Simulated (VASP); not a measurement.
Level of theory: PBEsol GGA, VASP's PBE PAW potentials (set 64) (plane waves; VASP).

VASP ran on this input.

INCAR:
```
# general
SYSTEM =MnAs
PREC   =Accurate
ENCUT  =520
LREAL  =.FALSE.
LASPH  =.TRUE.

# electronic loop
EDIFF  =1E-7
NELM   =100
ALGO   =Normal
LMAXMIX=4

# smearing
ISMEAR =1
SIGMA  =0.1

# functional
GGA    =PS

# spin
ISPIN  =2
MAGMOM =2.4 2.4 -0.1 -0.1

# ions
IBRION =2
NSW    =30
ISIF   =4
EDIFFG =-0.01

# output
LWAVE  =.FALSE.
LCHARG =.FALSE.
LORBIT =10
```

File POSCAR:
```
MnAs
1
    1.7540141240    -3.0380411435     0.0000000000
    1.7540141240     3.0380411435     0.0000000000
    0.0000000000     0.0000000000     5.2029092052
Mn As
2 2
Direct
  0.0000000000   0.0000000000   0.5000000000
  0.0000000000   0.0000000000   0.0000000000
  0.3333330000   0.6666670000   0.2500000000
  0.6666670000   0.3333330000   0.7500000000
```

**KPOINTS**
```
Automatic mesh
0
Gamma
10 10 6
0 0 0
```

POTCAR, in this order: Mn_pv As (PBE.64 set). Program: vasp_std.

Question: What will the output report for the number of irreducible k-points (NKPTS), largest plane-wave count, number of space-group operations, FFT grid (NGX, NGY, NGZ)?

Answer: 
* **number of irreducible k-points (NKPTS)**: 56
* **largest plane-wave count**: 1532
* **number of space-group operations**: 24
* **FFT grid (NGX, NGY, NGZ)**: 28 × 28 × 40

The compound is MnAs in the NiAs type structure. This cell is one point of a volume scan, at 0.94 of the reference volume. Symmetry was kept, so distortions that lower it aren't found.
